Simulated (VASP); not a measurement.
Input:

```xyz
3
Lattice="1.9397 -3.3597 0.0000 1.9397 3.3597 0.0000 0.0000 0.0000 6.0251" Properties=species:S:1:pos:R:3 pbc="T T T"
Sn     0.0000     0.0000     0.0000
Se     1.9397     1.1199     1.6065
Se     1.9397    -1.1199     4.4185
```

These are LDA (Ceperley-Alder, Perdew-Zunger), VASP's LDA PAW potentials (set 64) (plane waves; VASP 6.6.1) values and carry that method's errors. Numerical set-up: 520 eV cut-off, 7×7×4 Γ-centred mesh, Gaussian smearing of 0.050 eV, potentials Sn_d Se.

Task: The ions and cell shape at fixed volume are relaxed. Which structure does the run end with?

Result: 
```xyz
3
Lattice="1.9090 -3.3065 0.0000 1.9090 3.3065 0.0000 0.0000 0.0000 6.2205" Properties=species:S:1:pos:R:3 pbc="T T T"
Sn     0.0000     0.0000     0.0000
Se     1.9090     1.1022     1.5775
Se     1.9090    -1.1022     4.6430
```
Space group P-3m1 (164), at a tolerance of 0.03 Å.

Task: How much energy does the relaxation gain?

Result: The energy (σ→0) changes by -11.1 meV/atom, in 8 ionic steps.

```csv
step,E(σ→0) (eV),max force (eV/Å),pressure (GPa),volume (Å³)
1,-13.7345,0.404,-3.76,78.53
2,-13.7471,0.244,-3.22,78.53
3,-13.7539,0.005,-2.32,78.53
4,-13.7619,0.021,-1.89,78.53
5,-13.7672,0.062,-0.87,78.53
6,-13.7676,0.054,-1.08,78.53
7,-13.7679,0.011,-1.30,78.53
8,-13.7679,0.000,-1.26,78.53
```

The compound is SnSe2 in the 1T layered structure. This cell is one point of a volume scan, at 1.06 of the reference volume. Symmetry was kept, so distortions that lower it aren't found.
